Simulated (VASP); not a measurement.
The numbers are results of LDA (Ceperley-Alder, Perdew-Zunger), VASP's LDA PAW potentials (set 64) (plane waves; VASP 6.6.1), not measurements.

A VASP calculation is set up with these files.

File POSCAR:
```
MoSe2
1
    1.5240255167    -2.6396920949     0.0000000000
    1.5240255167     2.6396920949     0.0000000000
    0.0000000000    -0.0000000000    11.3718399569
Mo Se
2 4
Direct
  0.3333330000   0.6666670000   0.2500000000
  0.6666670000   0.3333330000   0.7500000000
  0.3333330000   0.6666670000   0.8976573308
  0.6666670000   0.3333330000   0.3976573308
  0.6666670000   0.3333330000   0.1023426692
  0.3333330000   0.6666670000   0.6023426692
```

### INCAR
```
SYSTEM = MoSe2
PREC = Accurate
ENCUT = 500
EDIFF = 1E-6
NELM = 100
ALGO = Normal
LREAL = .FALSE.
LASPH = .TRUE.
ISMEAR = 1
SIGMA = 0.1
LMAXMIX = 4
LWAVE = .FALSE.
LCHARG = .FALSE.
IBRION = 2
ISIF = 3
NSW = 40
EDIFFG = -0.02
PSTRESS = 300
```

KPOINTS:
```
K-points
0
gamma
  12 12 3
0 0 0
```

POTCAR, in this order: Mo_sv Se (LDA.64 set). Program: vasp_std.

Question: What will the output report for the number of irreducible k-points (NKPTS), largest plane-wave count, number of space-group operations, FFT grid (NGX, NGY, NGZ)?

Answer: 
- number of irreducible k-points (NKPTS) = 38
- largest plane-wave count = 2369
- number of space-group operations = 24
- FFT grid (NGX, NGY, NGZ) = 24 × 24 × 84

The compound is MoSe2 in the 2H layered structure. This run relaxes it under an external pressure of 30 GPa. Symmetry was kept, so distortions that lower it aren't found.
